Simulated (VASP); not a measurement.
Given:

```xyz
8
Lattice="2.8159 0.0000 0.0000 0.0000 3.9823 0.0000 0.0000 0.0000 26.0132" Properties=species:S:1:pos:R:3 pbc="T T T"
Al     0.0000     0.0000     8.0787
Al     1.4080     1.9912     9.4867
Al     0.0000     0.0000    10.8946
Al     1.4080     1.9912    12.3026
Al     0.0000     0.0000    13.7106
Al     1.4080     1.9912    15.1186
Al     0.0000     0.0000    16.5265
Al     1.4080     1.9912    17.9345
```

Level of theory: r2SCAN meta-GGA, VASP's PBE PAW potentials (set 64) (plane waves; VASP). Settings: PREC = Normal, EDIFF = 1E-5, 400 eV cut-off, 10×7×1 Γ-centred mesh, first-order Methfessel-Paxton smearing of 0.10 eV, potentials Al.

Task: The ions are relaxed. What does this cell relax into?

Result: 
```xyz
8
Lattice="2.8159 0.0000 0.0000 0.0000 3.9823 0.0000 0.0000 0.0000 26.0132" Properties=species:S:1:pos:R:3 pbc="T T T"
Al     0.0000     0.0000     8.0330
Al     1.4080     1.9912     9.3461
Al     0.0000     0.0000    10.8242
Al     1.4080     1.9912    12.2337
Al     0.0000     0.0000    13.7795
Al     1.4080     1.9912    15.1891
Al     0.0000     0.0000    16.6671
Al     1.4080     1.9912    17.9802
```

Task: How much energy does the relaxation gain?

Result: The energy (σ→0) changes by -6.3 meV/atom, in 11 ionic steps.

```json
[
 {"step": "1", "E(σ→0) (eV)": "-52.3021", "max force (eV/Å)": "0.225", "pressure (GPa)": "-0.89", "volume (Å³)": "291.71"},
 {"step": "2", "E(σ→0) (eV)": "-52.3123", "max force (eV/Å)": "0.200", "pressure (GPa)": "-0.84", "volume (Å³)": "291.71"},
 {"step": "3", "E(σ→0) (eV)": "-52.3298", "max force (eV/Å)": "0.133", "pressure (GPa)": "-0.76", "volume (Å³)": "291.71"},
 {"step": "4", "E(σ→0) (eV)": "-52.3123", "max force (eV/Å)": "0.379", "pressure (GPa)": "-0.56", "volume (Å³)": "291.71"},
 {"step": "5", "E(σ→0) (eV)": "-52.3324", "max force (eV/Å)": "0.127", "pressure (GPa)": "-0.72", "volume (Å³)": "291.71"},
 {"step": "6", "E(σ→0) (eV)": "-52.3373", "max force (eV/Å)": "0.115", "pressure (GPa)": "-0.79", "volume (Å³)": "291.71"},
 {"step": "7", "E(σ→0) (eV)": "-52.3443", "max force (eV/Å)": "0.155", "pressure (GPa)": "-0.98", "volume (Å³)": "291.71"},
 {"step": "8", "E(σ→0) (eV)": "-52.3477", "max force (eV/Å)": "0.131", "pressure (GPa)": "-1.04", "volume (Å³)": "291.71"},
 {"step": "9", "E(σ→0) (eV)": "-52.3520", "max force (eV/Å)": "0.054", "pressure (GPa)": "-1.22", "volume (Å³)": "291.71"},
 {"step": "10", "E(σ→0) (eV)": "-52.3520", "max force (eV/Å)": "0.049", "pressure (GPa)": "-1.23", "volume (Å³)": "291.71"},
 {"step": "11", "E(σ→0) (eV)": "-52.3527", "max force (eV/Å)": "0.017", "pressure (GPa)": "-1.20", "volume (Å³)": "291.71"}
]
```

The cell is a thin slab with vacuum, built from Al (fcc): (110) face. The outermost layer spacing shrinks, but the spacing in the middle of the slab widens by even more. Deep inside a thick slab the layers would keep the bulk spacing, so this relaxed structure and its energy gain belong to this eight-layer film on this k-mesh, and aren't converged values for the Al(110) surface.
